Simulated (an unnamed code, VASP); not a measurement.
# One calculation of Nb2W, two programs

```
CELL_PARAMETERS angstrom
4.42811 0.00000 0.00000
0.00000 4.42811 0.00000
0.00000 0.00000 3.14166
ATOMIC_POSITIONS crystal
Nb 0.00000 0.50000 0.50000
Nb 0.50000 0.00000 0.50000
W 0.00000 0.00000 0.00000
```

Alike in both runs: functional PBE; k mesh 4 × 4 × 6; occupations gaussian, width 0.1 eV; no spin polarisation.

The unnamed code relaxed the structure, and its values are those at the end. VASP's run is a single point on that final structure, the one shown.

|  | VASP | unnamed code |
| --- | --- | --- |
| version | VASP 6.6.1 | unnamed code |
| potentials or method | VASP PAW PBE potentials, release 64 (Nb_sv, W_sv) | scalar-relativistic, plane waves, PAW |
| plane-wave cutoff (eV) | 520 | 420 |
| valence electrons in the cell | 40 | 40 |

|  | VASP | unnamed code | unnamed code less VASP |
| --- | --- | --- | --- |
| gap on the k mesh at the Fermi level (eV) | none | none | - |
| pressure (GPa) | 0.0 | 0.0 | +0.02 |

A gap of «none» marks a metal or a gap that the smearing closes.

The runs have no spin-orbit coupling, so splittings on W are missing.

Run times:

|  | unnamed code | VASP |
| --- | --- | --- |
| wall time | 33 s | not given |
| run on | 1 thread | 1 core |
| processor | Arm Neoverse N1 | AMD EPYC 7R13 (Zen 3) |
| launch command | `dft run input.yaml --threads 1 --pin off --max-ram 2560MiB --backend cpu --events-out ev --progress --plain --runs-dir out` | `mpirun -np 1 vasp_std > vasp.out` |

Each run was timed once on a shared host, so it is rough. The unnamed code's time covers its whole relaxation, of 9 steps. The unnamed code was a development build.
